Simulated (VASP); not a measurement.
These are PW91 GGA, VASP's PBE PAW potentials (set 64) (plane waves; VASP) values and carry that method's errors.

VASP ran on this input.

**KPOINTS**
```
K-points
0
gamma
  8 8 8
0 0 0
```

**POSCAR**
```
Be2C
1.0
  0.0000000000   2.1640187682   2.1640187682
  2.1640187682   0.0000000000   2.1640187682
  2.1640187682   2.1640187682   0.0000000000
Be C
2 1
Cart
  1.0820093841   1.0820093841   1.0820093841
  3.2460281523   3.2460281523   3.2460281523
  4.3280375364   2.1640187682   2.1640187682
```

**INCAR**
```
# general
SYSTEM=Be2C
PREC  =Accurate
ENCUT =520
LREAL =.False.
LASPH =.True.

# electronic loop
EDIFF =1E-6
NELM  =100
ALGO  =Normal

# smearing
ISMEAR=0
SIGMA =0.05

# functional
GGA   =91

# ions
IBRION=2
NSW   =60
ISIF  =3
EDIFFG=-0.02

# output
LWAVE =.False.
LCHARG=.False.
```

POTCAR, in this order: Be C (PBE.64 set). Program: vasp_std.

What VASP printed:

OSZICAR:
```
       N       E                     dE             d eps       ncg     rms          rms(c)
DAV:   1     0.736145040462E+01    0.73615E+01   -0.41919E+03   464   0.929E+02
DAV:   2    -0.182092340164E+02   -0.25571E+02   -0.23739E+02   728   0.125E+02
DAV:   3    -0.186283312872E+02   -0.41910E+00   -0.40849E+00   544   0.180E+01
DAV:   4    -0.186304082169E+02   -0.20769E-02   -0.20769E-02   752   0.131E+00
DAV:   5    -0.186304092049E+02   -0.98797E-06   -0.98797E-06   536   0.188E-02    0.551E+00
DAV:   6    -0.175326870360E+02    0.10977E+01   -0.45158E+00   520   0.120E+01    0.214E+00
DAV:   7    -0.174808126716E+02    0.51874E-01   -0.16081E-01   624   0.319E+00    0.125E+00
DAV:   8    -0.174717206692E+02    0.90920E-02   -0.11109E-02   496   0.156E+00    0.152E-01
DAV:   9    -0.174717454940E+02   -0.24825E-04   -0.59113E-05   768   0.735E-02    0.122E-01
DAV:  10    -0.174717836761E+02   -0.38182E-04   -0.17750E-04   560   0.111E-01    0.150E-02
DAV:  11    -0.174717772832E+02    0.63929E-05   -0.51635E-05   560   0.408E-02    0.257E-03
DAV:  12    -0.174717770689E+02    0.21429E-06   -0.10251E-06   336   0.989E-03
   1 F= -.17471777E+02 E0= -.17471777E+02  d E =-.174718E+02
```

OUTCAR:
```
------------------------ aborting loop because EDIFF is reached ----------------------------------------
  FORCE on cell =-STRESS in cart. coord.  units (eV):
  Direction    XX          YY          ZZ          XY          YZ          ZX
  --------------------------------------------------------------------------------------
  Total        0.0481577      0.0481577      0.0481577     -0.0000000     -0.0000000      0.0000000
  in kB        3.8068283      3.8068283      3.8068283     -0.0000000     -0.0000000      0.0000000
  external PRESSURE =       3.8068283 kB  Pullay stress =       0.0000000 kB
  volume of cell :       20.27
      direct lattice vectors                 reciprocal lattice vectors
     0.000000000  2.164018768  2.164018768    -0.231051601  0.231051601  0.231051601
     2.164018768  0.000000000  2.164018768     0.231051601 -0.231051601  0.231051601
     2.164018768  2.164018768  0.000000000     0.231051601  0.231051601 -0.231051601
  FREE ENERGIE OF THE ION-ELECTRON SYSTEM (eV)
  ---------------------------------------------------
  free  energy   TOTEN  =       -17.4717770689 eV

  energy  without entropy=      -17.4717770689  energy(sigma->0) =      -17.47177707

 reached required accuracy - stopping structural energy minimisation
```
(Selected blocks of OUTCAR.)

### OUTCAR
```
 val. band max:        7.7003004537   @ k =   0.0000   0.0000   0.0000

 cond. band min:       8.9213811428   @ k =   0.5000   0.5000   0.0000


 Fermi energy:         7.9793159101

 k-point     1 :       0.0000    0.0000    0.0000
  band No.  band energies     occupation
      1      -7.3143      2.00000
      2       7.7003      2.00000
      3       7.7003      2.00000
      4       7.7003      2.00000
      5      11.8639      0.00000
      6      11.8639      0.00000
      7      11.8639      0.00000
      8      14.5091      0.00000

 k-point     2 :       0.1250    0.0000    0.0000
  band No.  band energies     occupation
      1      -7.0656      2.00000
      2       5.8337      2.00000
      3       7.2600      2.00000
      4       7.2600      2.00000
      5      12.5033      0.00000
      6      12.5033      0.00000
      7      12.9572      0.00000
      8      15.0939      0.00000

 k-point     3 :       0.2500    0.0000    0.0000
  band No.  band energies     occupation
      1      -6.3368      2.00000
      2       2.8915      2.00000
      3       6.5400      2.00000
      4       6.5400      2.00000
      5      13.2183      0.00000
      6      13.2183      0.00000
      7      13.9152      0.00000
      8      16.3579      0.00000

 k-point     4 :       0.3750    0.0000    0.0000
  band No.  band energies     occupation
      1      -5.2375      2.00000
      2       0.3030      2.00000
      3       6.0440      2.00000
      4       6.0440      2.00000
      5      12.9866      0.00000
      6      12.9866      0.00000
      7      14.5161      0.00000
      8      17.2466      0.00000

 k-point     5 :       0.5000    0.0000    0.0000
  band No.  band energies     occupation
      1      -4.4547      2.00000
      2      -0.9939      2.00000
      3       5.8762      2.00000
      4       5.8762      2.00000
      5      12.7524      0.00000
      6      12.7524      0.00000
      7      14.7536      0.00000
...
```

The compound is Be2C in the antifluorite structure. It was relaxed first. The start is the result of an earlier pass.
